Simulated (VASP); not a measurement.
Calculation: PBE GGA, VASP's PBE PAW potentials (set 64) (plane waves; VASP).

A VASP calculation is set up with these files.

**INCAR**
```
SYSTEM = SnO2
PREC = Normal; ENCUT = 400; LREAL = .False.
LASPH = .True.
EDIFF = 1E-5; NELM = 100; NELMIN = 4
ALGO = Fast; LMAXMIX = 4
ISMEAR = 0; SIGMA = 0.05
GGA = PE
IBRION = 2; NSW = 20; ISIF = 2
EDIFFG = -0.03
LWAVE = .False.; LCHARG = .False.
```

### KPOINTS
```
Automatic mesh
0
Gamma
6 6 8
0 0 0
```

File POSCAR:
```
SnO2
1
    4.8260064727     0.0000000000     0.0000000000
    0.0000000000     4.8284956075     0.0000000000
    0.0000000000     0.0000000000     3.2360836534
Sn O
2 4
Direct
  0.5000000000   0.5000000000   0.5000000000
  0.0000000000   0.0000000000   0.0000000000
  0.2918500000   0.3210400000   0.0000000000
  0.7081500000   0.6789600000   0.0000000000
  0.7918500000   0.1789600000   0.5000000000
  0.2081500000   0.8210400000   0.5000000000
```

POTCAR, in this order: Sn O (PBE.64 set). Program: vasp_std.

Output of the run:

File OSZICAR:
```
       N       E                     dE             d eps       ncg     rms          rms(c)
DAV:   1     0.155772665201E+03    0.15577E+03   -0.14412E+04  3240   0.117E+03
DAV:   2    -0.349080273873E+02   -0.19068E+03   -0.18329E+03  4452   0.277E+02
DAV:   3    -0.438969507504E+02   -0.89889E+01   -0.89265E+01  3820   0.662E+01
DAV:   4    -0.439928486611E+02   -0.95898E-01   -0.95707E-01  3760   0.727E+00
DAV:   5    -0.439946549643E+02   -0.18063E-02   -0.18060E-02  3724   0.935E-01    0.158E+01
RMM:   6    -0.376483642864E+02    0.63463E+01   -0.24919E+01  3200   0.298E+01    0.613E+00
RMM:   7    -0.376996546604E+02   -0.51290E-01   -0.25406E+00  3206   0.797E+00    0.332E+00
RMM:   8    -0.376147413345E+02    0.84913E-01   -0.34552E-01  3200   0.430E+00    0.480E-01
RMM:   9    -0.376222804846E+02   -0.75392E-02   -0.11550E-01  3480   0.171E+00    0.311E-01
RMM:  10    -0.376246098254E+02   -0.23293E-02   -0.21123E-02  3478   0.778E-01    0.196E-01
RMM:  11    -0.376239320428E+02    0.67778E-03   -0.45542E-03  3201   0.445E-01    0.215E-02
RMM:  12    -0.376239720047E+02   -0.39962E-04   -0.49993E-04  3322   0.142E-01    0.203E-02
RMM:  13    -0.376239760765E+02   -0.40717E-05   -0.11079E-04  2984   0.550E-02    0.833E-03
RMM:  14    -0.376239767028E+02   -0.62630E-06   -0.11192E-05  1935   0.194E-02
   1 F= -.37623977E+02 E0= -.37623977E+02  d E =-.376240E+02
       N       E                     dE             d eps       ncg     rms          rms(c)
DAV:   1    -0.376245983001E+02   -0.62222E-03   -0.34768E-01  3740   0.479E+00    0.923E-02
RMM:   2    -0.376251254591E+02   -0.52716E-03   -0.57275E-03  3200   0.586E-01    0.349E-02
RMM:   3    -0.376251616978E+02   -0.36239E-04   -0.44198E-04  3226   0.164E-01    0.206E-02
RMM:   4    -0.376251642318E+02   -0.25340E-05   -0.90472E-05  2913   0.662E-02
   2 F= -.37625164E+02 E0= -.37625164E+02  d E =-.118753E-02
       N       E                     dE             d eps       ncg     rms          rms(c)
DAV:   1    -0.376228741073E+02    0.22876E-02   -0.31307E+00  3200   0.144E+01    0.275E-01
RMM:   2    -0.376276334662E+02   -0.47594E-02   -0.51510E-02  3200   0.176E+00    0.105E-01
RMM:   3    -0.376279491487E+02   -0.31568E-03   -0.38997E-03  3225   0.492E-01    0.618E-02
RMM:   4    -0.376279704603E+02   -0.21312E-04   -0.81805E-04  3238   0.200E-01    0.123E-02
RMM:   5    -0.376279902915E+02   -0.19831E-04   -0.17454E-04  3086   0.726E-02    0.618E-03
RMM:   6    -0.376279921382E+02   -0.18468E-05   -0.11797E-05  1956   0.249E-02
   3 F= -.37627992E+02 E0= -.37627992E+02  d E =-.401544E-02
       N       E                     dE             d eps       ncg     rms          rms(c)
DAV:   1    -0.376096375990E+02    0.18353E-01   -0.12522E+01  3200   0.287E+01    0.551E-01
RMM:   2    -0.376290145177E+02   -0.19377E-01   -0.20931E-01  3200   0.356E+00    0.212E-01
RMM:   3    -0.376302661536E+02   -0.12516E-02   -0.15781E-02  3229   0.994E-01    0.128E-01
RMM:   4    -0.376303222546E+02   -0.56101E-04   -0.33802E-03  3231   0.412E-01    0.292E-02
RMM:   5    -0.376303918025E+02   -0.69548E-04   -0.70737E-04  3604   0.148E-01    0.153E-02
RMM:   6    -0.376304019490E+02   -0.10146E-04   -0.66119E-05  2745   0.591E-02    0.820E-03
RMM:   7    -0.376304016525E+02    0.29652E-06   -0.16040E-05  1977   0.264E-02
   4 F= -.37630402E+02 E0= -.37630402E+02  d E =-.642495E-02
       N       E                     dE             d eps       ncg     rms          rms(c)
DAV:   1    -0.376308532918E+02   -0.45134E-03   -0.90875E-02  3444   0.245E+00    0.460E-02
RMM:   2    -0.376309895325E+02   -0.13624E-03   -0.14708E-03  3200   0.298E-01    0.178E-02
RMM:   3    -0.376309984003E+02   -0.88678E-05   -0.11320E-04  2843   0.836E-02    0.103E-02
RMM:   4    -0.376309990223E+02   -0.62203E-06   -0.23270E-05  2026   0.337E-02
   5 F= -.37630999E+02 E0= -.37630999E+02  d E =-.597370E-03
       N       E                     dE             d eps       ncg     rms          rms(c)
DAV:   1    -0.376313213978E+02   -0.32300E-03   -0.81878E-01  3208   0.734E+00    0.140E-01
RMM:   2    -0.376325560345E+02   -0.12346E-02   -0.13315E-02  3200   0.896E-01    0.528E-02
RMM:   3    -0.376326390273E+02   -0.82993E-04   -0.10050E-03  3226   0.250E-01    0.309E-02
RMM:   4    -0.376326453734E+02   -0.63461E-05   -0.20689E-04  3234   0.100E-01    0.594E-03
RMM:   5    -0.376326503946E+02   -0.50212E-05   -0.42314E-05  2341   0.368E-02
   6 F= -.37632650E+02 E0= -.37632650E+02  d E =-.224874E-02
       N       E                     dE             d eps       ncg     rms          rms(c)
DAV:   1    -0.376299735142E+02    0.26719E-02   -0.32749E+00  3200   0.147E+01    0.279E-01
RMM:   2    -0.376349423344E+02   -0.49688E-02   -0.53576E-02  3200   0.180E+00    0.106E-01
RMM:   3    -0.376352738964E+02   -0.33156E-03   -0.40415E-03  3226   0.502E-01    0.625E-02
RMM:   4    -0.376352956811E+02   -0.21785E-04   -0.83012E-04  3229   0.203E-01    0.124E-02
RMM:   5    -0.376353166836E+02   -0.21002E-04   -0.18630E-04  3156   0.750E-02    0.631E-03
RMM:   6    -0.376353184100E+02   -0.17264E-05   -0.12249E-05  1959   0.253E-02
   7 F= -.37635318E+02 E0= -.37635318E+02  d E =-.491676E-02
       N       E                     dE             d eps       ncg     rms          rms(c)
DAV:   1    -0.376162979971E+02    0.19019E-01   -0.13094E+01  3200   0.294E+01    0.564E-01
RMM:   2    -0.376365907656E+02   -0.20293E-01   -0.21965E-01  3200   0.364E+00    0.216E-01
RMM:   3    -0.376379344863E+02   -0.13437E-02   -0.16578E-02  3226   0.102E+00    0.131E-01
RMM:   4    -0.376379999643E+02   -0.65478E-04   -0.34882E-03  3222   0.421E-01    0.302E-02
RMM:   5    -0.376380743445E+02   -0.74380E-04   -0.75683E-04  3608   0.153E-01    0.162E-02
RMM:   6    -0.376380848207E+02   -0.10476E-04   -0.70021E-05  2754   0.603E-02    0.872E-03
RMM:   7    -0.376380850349E+02   -0.21416E-06   -0.16203E-05  1977   0.269E-02
   8 F= -.37638085E+02 E0= -.37638085E+02  d E =-.768338E-02
```

OUTCAR:
```
------------------------ aborting loop because EDIFF is reached ----------------------------------------
  FORCE on cell =-STRESS in cart. coord.  units (eV):
  Direction    XX          YY          ZZ          XY          YZ          ZX
  --------------------------------------------------------------------------------------
  Total       -2.3686240     -2.2865321     -2.1330614     -0.0000000      0.0000000      0.0000000
  in kB      -50.3253987    -48.5812194    -45.3204750     -0.0000000      0.0000000      0.0000000
  external PRESSURE =     -48.0756977 kB  Pullay stress =       0.0000000 kB
  volume of cell :       75.41
      direct lattice vectors                 reciprocal lattice vectors
     4.826006473  0.000000000  0.000000000     0.207210663  0.000000000  0.000000000
     0.000000000  4.828495607  0.000000000     0.000000000  0.207103844  0.000000000
     0.000000000  0.000000000  3.236083653     0.000000000  0.000000000  0.309015497
 POSITION                                       TOTAL-FORCE (eV/Angst)
 -----------------------------------------------------------------------------------
      2.41300      2.41425      1.61804         0.000000      0.000000      0.000000
      0.00000      4.82850      0.00000         0.000000      0.000000      0.000000
      1.46518      1.49270      3.23608         0.013944     -0.001985     -0.000000
      3.36082      3.33580      0.00000        -0.013944      0.001985      0.000000
      3.87819      0.92155      1.61804         0.013944      0.001985     -0.000000
      0.94782      3.90695      1.61804        -0.013944     -0.001985      0.000000
 -----------------------------------------------------------------------------------
    total drift:                                0.000000      0.000000     -0.000000
  FREE ENERGIE OF THE ION-ELECTRON SYSTEM (eV)
  ---------------------------------------------------
  free  energy   TOTEN  =       -37.6380850349 eV

  energy  without entropy=      -37.6380850349  energy(sigma->0) =      -37.63808503

 reached required accuracy - stopping structural energy minimisation
```
(Selected blocks of OUTCAR.)

File CONTCAR:
```
SnO2
   1.00000000000000
     4.8260064726999996    0.0000000000000000    0.0000000000000000
     0.0000000000000000    4.8284956074999998    0.0000000000000000
     0.0000000000000000    0.0000000000000000    3.2360836534000001
  Sn              O
     2     4
Direct
     0.5000000000000000    0.5000000000000000    0.5000000000000000
     0.0000000000000000    1.0000000000000000    0.0000000000000000
     0.3036014866474471    0.3091440091174171    1.0000000000000000
     0.6963985133525530    0.6908559908825830    0.0000000000000000
     0.8036014866474470    0.1908559908825829    0.5000000000000000
     0.1963985133525529    0.8091440091174170    0.5000000000000000
```

At this cut-off the stress carries a Pulay error, which pulls relaxed volumes low.

The structure comes from a computed database's SnO2 entry (Pnnm); how it stands against other phases isn't given here. This run relaxes the ions in a fixed cell. Symmetry was kept, so distortions that lower it aren't found.
